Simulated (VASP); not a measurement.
OSZICAR of a VASP run on Sb (a7):

OSZICAR:
```
       N       E                     dE             d eps       ncg     rms          rms(c)
DAV:   1     0.359431551936E+02    0.35943E+02   -0.35118E+03  2700   0.814E+02
DAV:   2    -0.671552852249E+01   -0.42659E+02   -0.41714E+02  3784   0.119E+02
DAV:   3    -0.826800527699E+01   -0.15525E+01   -0.15448E+01  3305   0.280E+01
DAV:   4    -0.828066234864E+01   -0.12657E-01   -0.12618E-01  3208   0.292E+00
DAV:   5    -0.828078961447E+01   -0.12727E-03   -0.12726E-03  3166   0.306E-01    0.279E+00
DAV:   6    -0.828087385061E+01   -0.84236E-04   -0.21583E-03  2936   0.421E-01    0.168E+00
DAV:   7    -0.828084656104E+01    0.27290E-04   -0.56038E-03  2755   0.658E-01    0.865E-02
DAV:   8    -0.828097288580E+01   -0.12632E-03   -0.15653E-04  3187   0.986E-02    0.221E-02
DAV:   9    -0.828100167375E+01   -0.28788E-04   -0.40038E-05  2776   0.477E-02    0.458E-03
DAV:  10    -0.828100247856E+01   -0.80481E-06   -0.31259E-06  3403   0.121E-02    0.151E-03
DAV:  11    -0.828100260761E+01   -0.12905E-06   -0.39713E-07  2775   0.488E-03    0.115E-03
DAV:  12    -0.828100284020E+01   -0.23259E-06   -0.58789E-08  1571   0.163E-03    0.265E-04
DAV:  13    -0.828100281925E+01    0.20950E-07   -0.97210E-09  1383   0.811E-04
   1 F= -.82810028E+01 E0= -.82807513E+01  d E =-.828100E+01
       N       E                     dE             d eps       ncg     rms          rms(c)
DAV:   1    -0.828117438847E+01   -0.17155E-03   -0.34794E-03  2848   0.360E-01    0.120E-02
DAV:   2    -0.828118341932E+01   -0.90308E-05   -0.92677E-05  2978   0.804E-02    0.409E-03
DAV:   3    -0.828118366296E+01   -0.24364E-06   -0.98319E-07  3288   0.963E-03    0.215E-03
DAV:   4    -0.828118385033E+01   -0.18737E-06   -0.11067E-07  1704   0.266E-03    0.308E-04
DAV:   5    -0.828118386037E+01   -0.10042E-07   -0.12777E-08  1372   0.105E-03
   2 F= -.82811839E+01 E0= -.82809368E+01  d E =-.181041E-03
       N       E                     dE             d eps       ncg     rms          rms(c)
DAV:   1    -0.828135711524E+01   -0.17326E-03   -0.18304E-02  2852   0.827E-01    0.279E-02
DAV:   2    -0.828140373567E+01   -0.46620E-04   -0.48938E-04  2983   0.185E-01    0.938E-03
DAV:   3    -0.828140454306E+01   -0.80739E-06   -0.51140E-06  3290   0.219E-02    0.494E-03
DAV:   4    -0.828140507374E+01   -0.53068E-06   -0.61559E-07  2937   0.612E-03    0.782E-04
DAV:   5    -0.828140510294E+01   -0.29200E-07   -0.31515E-08  1427   0.145E-03
   3 F= -.82814051E+01 E0= -.82811749E+01  d E =-.402284E-03
       N       E                     dE             d eps       ncg     rms          rms(c)
DAV:   1    -0.828141281629E+01   -0.77425E-05   -0.15941E-03  2856   0.244E-01    0.821E-03
DAV:   2    -0.828141702905E+01   -0.42128E-05   -0.42729E-05  2980   0.545E-02    0.277E-03
DAV:   3    -0.828141719207E+01   -0.16302E-06   -0.44904E-07  3277   0.650E-03    0.146E-03
DAV:   4    -0.828141732683E+01   -0.13476E-06   -0.50227E-08  1491   0.182E-03    0.199E-04
DAV:   5    -0.828141733293E+01   -0.61006E-08   -0.61431E-09  1363   0.740E-04
   4 F= -.82814173E+01 E0= -.82811934E+01  d E =-.414514E-03
       N       E                     dE             d eps       ncg     rms          rms(c)
DAV:   1    -0.828143417120E+01   -0.16844E-04   -0.81824E-04  2861   0.178E-01    0.606E-03
DAV:   2    -0.828143535481E+01   -0.11836E-05   -0.20574E-05  3015   0.369E-02    0.231E-03
DAV:   3    -0.828143509667E+01    0.25814E-06   -0.32287E-07  3130   0.475E-03    0.115E-03
DAV:   4    -0.828143491258E+01    0.18409E-06   -0.53795E-08  1426   0.160E-03    0.264E-04
DAV:   5    -0.828143489197E+01    0.20608E-07   -0.67910E-09  1365   0.725E-04
   5 F= -.82814349E+01 E0= -.82812093E+01  d E =-.175590E-04
```

Question: Which electronic solver shows in the log?

Answer: It is blocked Davidson (ALGO = Normal, or the opening steps of other solvers). The INCAR had ALGO = Normal.

Question: Can the final energy be trusted as converged?

Answer: The run converged. It stopped with EDIFF = 1E-7, NELM = 100, NSW = 30 and EDIFFG = -0.01 after 5 ionic steps (PBE GGA, plane waves, VASP's PBE PAW potentials (set 64)).

The compound is Sb in the a7 structure. This cell was strained or had an atom moved on purpose. Symmetry was kept, so distortions that lower it aren't found.
